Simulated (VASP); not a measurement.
All values below come from PBE GGA, VASP's PBE PAW potentials (set 64) (plane waves; VASP).

A VASP calculation is set up with these files.

### KPOINTS
```
Automatic mesh
0
Gamma
13 13 4
0 0 0
```

### INCAR
```
! general
SYSTEM=C
PREC  =Accurate
ENCUT =520   ! plane-wave cut-off (eV)
LREAL =.False.
LASPH =.True.
NBANDS=16

! electronic loop
EDIFF =1E-6   ! SCF stop (eV)
NELM  =100   ! most electronic steps
ALGO  =Normal

! smearing
ISMEAR=1   ! Methfessel-Paxton
SIGMA =0.1

! functional
GGA   =PE   ! PBE

! ions
ISIF  =2   ! forces and stress, cell fixed

! output
LWAVE =.False.
LCHARG=.False.
```

**POSCAR**
```
C
1
    1.2476390000    -2.0829290000     0.0000000000
    1.2476390000     2.0829290000     0.0000000000
    0.0000000000     0.0000000000     6.7160230000
C
4
Direct
  0.0000000000   0.0000000000   0.2500000000
  0.0000000000   0.0000000000   0.7500000000
  0.3333330000   0.6666670000   0.2500000000
  0.6982810000   0.3649470000   0.7500000000
```

POTCAR, in this order: C (PBE.64 set). Program: vasp_std.

What VASP printed:

OSZICAR:
```
       N       E                     dE             d eps       ncg     rms          rms(c)
DAV:   1     0.339785943355E+02    0.33979E+02   -0.79626E+03  8184   0.923E+02
DAV:   2    -0.364782902256E+02   -0.70457E+02   -0.64143E+02 11512   0.191E+02
DAV:   3    -0.391271654850E+02   -0.26489E+01   -0.26339E+01 10544   0.349E+01
DAV:   4    -0.391489769185E+02   -0.21811E-01   -0.21802E-01 10528   0.376E+00
DAV:   5    -0.391493150091E+02   -0.33809E-03   -0.33807E-03 10440   0.445E-01    0.923E+00
DAV:   6    -0.371984766851E+02    0.19508E+01   -0.12928E+00  9864   0.735E+00    0.538E+00
DAV:   7    -0.365870743677E+02    0.61140E+00   -0.15841E+00 10304   0.824E+00    0.156E+00
DAV:   8    -0.365971352274E+02   -0.10061E-01   -0.80074E-02  9880   0.172E+00    0.371E-01
DAV:   9    -0.365954822895E+02    0.16529E-02   -0.24367E-03 10432   0.354E-01    0.105E-01
DAV:  10    -0.365956723057E+02   -0.19002E-03   -0.57841E-04  9232   0.160E-01    0.713E-02
DAV:  11    -0.365956773910E+02   -0.50853E-05   -0.29028E-05 10296   0.393E-02    0.759E-03
DAV:  12    -0.365956776404E+02   -0.24944E-06   -0.13021E-06  9720   0.829E-03
   1 F= -.36595678E+02 E0= -.36595724E+02  d E =0.138797E-03
```

File OUTCAR:
```
------------------------ aborting loop because EDIFF is reached ----------------------------------------
  FORCE on cell =-STRESS in cart. coord.  units (eV):
  Direction    XX          YY          ZZ          XY          YZ          ZX
  --------------------------------------------------------------------------------------
  Total       -1.1868178      6.2153759      0.7595039      0.9666532      0.0000000      0.0000000
  in kB      -54.4739718    285.2807073     34.8606107     44.3685990      0.0000000      0.0000000
  external PRESSURE =      88.5557821 kB  Pullay stress =       0.0000000 kB
  volume of cell :       34.91
      direct lattice vectors                 reciprocal lattice vectors
     1.247639000 -2.082929000  0.000000000     0.400756950 -0.240046588  0.000000000
     1.247639000  2.082929000  0.000000000     0.400756950  0.240046588  0.000000000
     0.000000000  0.000000000  6.716023000     0.000000000  0.000000000  0.148897644
 POSITION                                       TOTAL-FORCE (eV/Angst)
 -----------------------------------------------------------------------------------
      0.00000      0.00000      1.67901         0.011988      0.530290      0.000000
      0.00000      0.00000      5.03702         4.254026     -0.153962      0.000000
      1.24764      0.69431      1.67901        -0.006142     -0.534291      0.000000
      1.32652     -0.69431      5.03702        -4.259873      0.157963      0.000000
 -----------------------------------------------------------------------------------
    total drift:                                0.000216      0.000015      0.000000
  FREE ENERGIE OF THE ION-ELECTRON SYSTEM (eV)
  ---------------------------------------------------
  free  energy   TOTEN  =       -36.5956776404 eV

  energy  without entropy=      -36.5958164374  energy(sigma->0) =      -36.59572391
```
(Selected blocks of OUTCAR.)

The compound is C in a deliberately distorted graphite structure: the cell is strained in the plane and the fourth atom is moved off its ideal site, hence the large forces. The cell was not relaxed at this level. The run is one of a series of settings (NBANDS = 16 against the base run), some of them coarse on purpose.
